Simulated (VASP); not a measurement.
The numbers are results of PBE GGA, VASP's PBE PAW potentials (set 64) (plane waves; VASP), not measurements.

A VASP calculation is set up with these files.

POSCAR:
```
K2S
1
    0.0000000000     3.7364920000     3.7364920000
    3.7364920000     0.0000000000     3.7364920000
    3.7364920000     3.7364920000     0.0000000000
K S
2 1
Direct
  0.2500000000   0.2500000000   0.2500000000
  0.7500000000   0.7500000000   0.7500000000
  0.0000000000   0.0000000000   0.0000000000
```

INCAR:
```
SYSTEM = K2S
PREC = Accurate
ENCUT = 300
EDIFF = 1E-6
NELM = 100
ALGO = Normal
LREAL = .FALSE.
LASPH = .TRUE.
ISMEAR = -1
SIGMA = 0.05
GGA = PE
LWAVE = .FALSE.
LCHARG = .FALSE.
ISIF = 2
```

### KPOINTS
```
Automatic mesh
0
Gamma
6 6 6
0 0 0
```

POTCAR, in this order: K_sv S (PBE.64 set). Program: vasp_std.

Output of the run:

OSZICAR:
```
       N       E                     dE             d eps       ncg     rms          rms(c)
DAV:   1     0.108528033055E+03    0.10853E+03   -0.86153E+03   512   0.853E+02
DAV:   2    -0.243779949459E+01   -0.11097E+03   -0.10854E+03   616   0.265E+02
DAV:   3    -0.107319875625E+02   -0.82942E+01   -0.82797E+01   992   0.554E+01
DAV:   4    -0.108693239554E+02   -0.13734E+00   -0.13732E+00   704   0.697E+00
DAV:   5    -0.108735528719E+02   -0.42289E-02   -0.42289E-02   880   0.866E-01    0.531E+00
DAV:   6    -0.948418146538E+01    0.13894E+01   -0.42824E+00   648   0.857E+00    0.477E+00
DAV:   7    -0.940249439981E+01    0.81687E-01   -0.10572E+00   640   0.371E+00    0.360E+00
DAV:   8    -0.941848499267E+01   -0.15991E-01   -0.20849E-01   576   0.197E+00    0.527E-01
DAV:   9    -0.941390231495E+01    0.45827E-02   -0.63088E-02   688   0.850E-01    0.490E-01
DAV:  10    -0.941935399603E+01   -0.54517E-02   -0.78977E-03   544   0.391E-01    0.102E-01
DAV:  11    -0.941961909939E+01   -0.26510E-03   -0.25594E-03   664   0.174E-01    0.361E-02
DAV:  12    -0.941986748317E+01   -0.24838E-03   -0.93538E-04   544   0.109E-01    0.567E-02
DAV:  13    -0.941985361011E+01    0.13873E-04   -0.12240E-04   720   0.343E-02    0.131E-02
DAV:  14    -0.941985371546E+01   -0.10535E-06   -0.60513E-06   504   0.900E-03
   1 F= -.94198537E+01 E0= -.94198537E+01  d E =-.220042E-10
```

File OUTCAR:
```
------------------------ aborting loop because EDIFF is reached ----------------------------------------
  FORCE on cell =-STRESS in cart. coord.  units (eV):
  Direction    XX          YY          ZZ          XY          YZ          ZX
  --------------------------------------------------------------------------------------
  Total       -0.1670155     -0.1670155     -0.1670155      0.0000000      0.0000000      0.0000000
  in kB       -2.5647509     -2.5647509     -2.5647509      0.0000000      0.0000000      0.0000000
  external PRESSURE =      -2.5647509 kB  Pullay stress =       0.0000000 kB
  volume of cell :      104.33
      direct lattice vectors                 reciprocal lattice vectors
     0.000000000  3.736492000  3.736492000    -0.133815354  0.133815354  0.133815354
     3.736492000  0.000000000  3.736492000     0.133815354 -0.133815354  0.133815354
     3.736492000  3.736492000  0.000000000     0.133815354  0.133815354 -0.133815354
  FREE ENERGIE OF THE ION-ELECTRON SYSTEM (eV)
  ---------------------------------------------------
  free  energy   TOTEN  =        -9.4198537155 eV

  energy  without entropy=       -9.4198537154  energy(sigma->0) =       -9.41985372
```
(Selected blocks of OUTCAR.)

File OUTCAR:
```
 val. band max:       -0.4367027697   @ k =   0.5000   0.5000   0.0000

 cond. band min:       1.8752174257   @ k =   0.0000   0.0000   0.0000


 Fermi energy:         0.8456688190

 k-point     1 :       0.0000    0.0000    0.0000
  band No.  band energies     occupation
      1     -29.7112      2.00000
      2     -29.6376      2.00000
      3     -13.2948      2.00000
      4     -13.2948      2.00000
      5     -13.2948      2.00000
      6     -13.0746      2.00000
      7     -13.0746      2.00000
      8     -13.0746      2.00000
      9     -10.0298      2.00000
     10      -0.6076      2.00000
     11      -0.6076      2.00000
     12      -0.6076      2.00000
     13       1.8752      0.00000
     14       5.0215      0.00000
     15       5.0215      0.00000
     16       6.9421      0.00000

 k-point     2 :       0.1667    0.0000    0.0000
  band No.  band energies     occupation
      1     -29.7061      2.00000
      2     -29.6423      2.00000
      3     -13.2885      2.00000
      4     -13.2817      2.00000
      5     -13.2817      2.00000
      6     -13.1121      2.00000
      7     -13.0910      2.00000
      8     -13.0910      2.00000
      9      -9.9830      2.00000
     10      -0.7832      2.00000
     11      -0.5787      2.00000
     12      -0.5787      2.00000
     13       2.4103      0.00000
     14       5.0562      0.00000
     15       5.0562      0.00000
     16       6.3948      0.00000

 k-point     3 :       0.3333    0.0000    0.0000
  band No.  band energies     occupation
      1     -29.6922      2.00000
      2     -29.6554      2.00000
      3     -13.2794      2.00000
      4     -13.2453      2.00000
      5     -13.2453      2.00000
      6     -13.1805      2.00000
      7     -13.1346      2.00000
      8     -13.1346      2.00000
      9      -9.8945      2.00000
     10      -0.9833      2.00000
     11      -0.5209      2.00000
     12      -0.5209      2.00000
     13       3.4163      0.00000
...
```

At this cut-off the stress carries a Pulay error, which pulls relaxed volumes low.

The structure is a typed K2S crystal (Fm-3m). The cell was not relaxed at this level.
